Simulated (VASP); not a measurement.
Output of a VASP run:

**OSZICAR**
```
...
   8 F= -.24125172E+03 E0= -.24125172E+03  d E =-.550160E-02
       N       E                     dE             d eps       ncg     rms          rms(c)
DAV:   1    -0.241251730864E+03   -0.11696E-04   -0.23883E-03  2340   0.204E-01    0.163E-02
DAV:   2    -0.241251735342E+03   -0.44776E-05   -0.54240E-05  2492   0.304E-02    0.914E-03
DAV:   3    -0.241251734982E+03    0.36010E-06   -0.24587E-06  1516   0.936E-03    0.491E-03
DAV:   4    -0.241251735615E+03   -0.63321E-06   -0.22035E-06  1532   0.743E-03
   9 F= -.24125174E+03 E0= -.24125174E+03  d E =-.552116E-02
       N       E                     dE             d eps       ncg     rms          rms(c)
DAV:   1    -0.241252716194E+03   -0.98121E-03   -0.70239E-01  2168   0.346E+00    0.160E-01
DAV:   2    -0.241253544705E+03   -0.82851E-03   -0.13539E-02  2508   0.448E-01    0.107E-01
DAV:   3    -0.241253394324E+03    0.15038E-03   -0.46731E-04  2572   0.110E-01    0.665E-02
DAV:   4    -0.241253338032E+03    0.56292E-04   -0.34616E-04  2517   0.100E-01    0.203E-02
DAV:   5    -0.241253345448E+03   -0.74154E-05   -0.10667E-04  2468   0.442E-02    0.166E-02
DAV:   6    -0.241253345961E+03   -0.51339E-06   -0.77637E-06  1548   0.129E-02
  10 F= -.24125335E+03 E0= -.24125335E+03  d E =-.161035E-02
       N       E                     dE             d eps       ncg     rms          rms(c)
DAV:   1    -0.241253418238E+03   -0.72791E-04   -0.24900E-02  2144   0.652E-01    0.296E-02
DAV:   2    -0.241253444663E+03   -0.26425E-04   -0.46745E-04  2556   0.824E-02    0.197E-02
DAV:   3    -0.241253439349E+03    0.53143E-05   -0.16192E-05  1796   0.206E-02    0.120E-02
DAV:   4    -0.241253437336E+03    0.20129E-05   -0.12956E-05  1565   0.197E-02
  11 F= -.24125344E+03 E0= -.24125344E+03  d E =-.170172E-02
       N       E                     dE             d eps       ncg     rms          rms(c)
DAV:   1    -0.241253741978E+03   -0.30263E-03   -0.31963E-01  2151   0.235E+00    0.116E-01
DAV:   2    -0.241254179723E+03   -0.43775E-03   -0.64533E-03  2524   0.312E-01    0.750E-02
DAV:   3    -0.241254095634E+03    0.84089E-04   -0.19644E-04  2580   0.669E-02    0.445E-02
DAV:   4    -0.241254062615E+03    0.33019E-04   -0.16936E-04  2465   0.608E-02    0.124E-02
DAV:   5    -0.241254062197E+03    0.41830E-06   -0.30477E-05  1822   0.259E-02
  12 F= -.24125406E+03 E0= -.24125406E+03  d E =-.624861E-03
       N       E                     dE             d eps       ncg     rms          rms(c)
DAV:   1    -0.241254126224E+03   -0.63609E-04   -0.22645E-02  2214   0.624E-01    0.301E-02
DAV:   2    -0.241254153684E+03   -0.27460E-04   -0.44449E-04  2524   0.825E-02    0.207E-02
DAV:   3    -0.241254147969E+03    0.57153E-05   -0.13796E-05  1711   0.183E-02    0.123E-02
DAV:   4    -0.241254147305E+03    0.66373E-06   -0.15183E-05  1553   0.188E-02
  13 F= -.24125415E+03 E0= -.24125415E+03  d E =-.709969E-03
       N       E                     dE             d eps       ncg     rms          rms(c)
DAV:   1    -0.241254302604E+03   -0.15464E-03   -0.54014E-02  2130   0.977E-01    0.486E-02
DAV:   2    -0.241254371259E+03   -0.68655E-04   -0.10136E-03  2596   0.128E-01    0.298E-02
DAV:   3    -0.241254359488E+03    0.11771E-04   -0.37372E-05  2116   0.355E-02    0.171E-02
DAV:   4    -0.241254356401E+03    0.30868E-05   -0.24925E-05  1724   0.294E-02
  14 F= -.24125436E+03 E0= -.24125436E+03  d E =-.209096E-03
```

File OUTCAR:
```
------------------------ aborting loop because EDIFF is reached ----------------------------------------
  FORCE on cell =-STRESS in cart. coord.  units (eV):
  Direction    XX          YY          ZZ          XY          YZ          ZX
  --------------------------------------------------------------------------------------
  Total       -0.8022723     -1.1481138     -2.8446522      0.0000000      0.0000000      0.0000000
  in kB       -3.9011114     -5.5827930    -13.8323431      0.0000000      0.0000000      0.0000000
  external PRESSURE =      -7.7720825 kB  Pullay stress =       0.0000000 kB
  volume of cell :      329.49
      direct lattice vectors                 reciprocal lattice vectors
     4.225390968  0.000000000  0.000000000     0.236664490  0.000000000  0.000000000
     0.000000000  2.555077056  0.000000000     0.000000000  0.391377629  0.000000000
     0.000000000  0.000000000 30.519197048     0.000000000  0.000000000  0.032766262
  FREE ENERGIE OF THE ION-ELECTRON SYSTEM (eV)
  ---------------------------------------------------
  free  energy   TOTEN  =      -241.2543564013 eV

  energy  without entropy=     -241.2543564013  energy(sigma->0) =     -241.25435640

 reached required accuracy - stopping structural energy minimisation
```
(Selected blocks of OUTCAR.)

POSCAR:
```
BN(100) slab
1
    4.2253909679     0.0000000000     0.0000000000
    0.0000000000     2.5550770556     0.0000000000
    0.0000000000     0.0000000000    30.5191970479
B N
14 14
Direct
  0.0000000000   0.0000000000   0.7295960000
  0.5000000000   0.5000000000   0.7054280000
  0.0000000000   0.5000000000   0.6570920000
  0.5000000000   0.0000000000   0.6329240000
  0.0000000000   0.0000000000   0.5845880000
  0.5000000000   0.5000000000   0.5604200000
  0.0000000000   0.5000000000   0.5120840000
  0.5000000000   0.0000000000   0.4879160000
  0.0000000000   0.0000000000   0.4395800000
  0.5000000000   0.5000000000   0.4154120000
  0.0000000000   0.5000000000   0.3670760000
  0.5000000000   0.0000000000   0.3429080000
  0.0000000000   0.0000000000   0.2945720000
  0.5000000000   0.5000000000   0.2704040000
  0.3750000000   0.0000000000   0.7295960000
  0.8750000000   0.5000000000   0.7054280000
  0.3750000000   0.5000000000   0.6570920000
  0.8750000000   0.0000000000   0.6329240000
  0.3750000000   0.0000000000   0.5845880000
  0.8750000000   0.5000000000   0.5604200000
  0.3750000000   0.5000000000   0.5120840000
  0.8750000000   0.0000000000   0.4879160000
  0.3750000000   0.0000000000   0.4395800000
  0.8750000000   0.5000000000   0.4154120000
  0.3750000000   0.5000000000   0.3670760000
  0.8750000000   0.0000000000   0.3429080000
  0.3750000000   0.0000000000   0.2945720000
  0.8750000000   0.5000000000   0.2704040000
```

### Question
Write an INCAR and KPOINTS that could have produced this output.

### Answer
One answer among several that fit: the input of the run itself, PBE GGA, plane waves, VASP's PBE PAW potentials (set 64).

### INCAR
```
# general
SYSTEM = BN(100) slab
PREC   = Normal
ENCUT  = 450
LREAL  = Auto
LASPH  = .True.

# electronic loop
EDIFF  = 1E-5
NELM   = 100
NELMIN = 4
ALGO   = Normal

# smearing
ISMEAR = 0
SIGMA  = 0.05

# functional
GGA    = PE

# ions
IBRION = 2
NSW    = 50
ISIF   = 2
EDIFFG = -0.03

# output
LWAVE  = .True.
LCHARG = .False.

# other
LDIPOL = .True.
IDIPOL = 3
DIPOL  = 0.5 0.5 0.5
```

File KPOINTS:
```
Automatic
0
gamma
  5 8 1
```

POTCAR, in this order: B N (PBE.64 set). Program: vasp_std.

Only the atoms were relaxed; the cell was held fixed (ISIF = 2). The stress left in the output is no clean measure of strain: it contains Pulay stress from the finite cutoff, which VASP's "Pullay stress" line doesn't count. With relaxed atoms and vacuum along z, the true ZZ stress should be close to zero.

The cell is a thin slab with vacuum, built from BN (wurtzite, a metastable high-pressure form): (100) face.
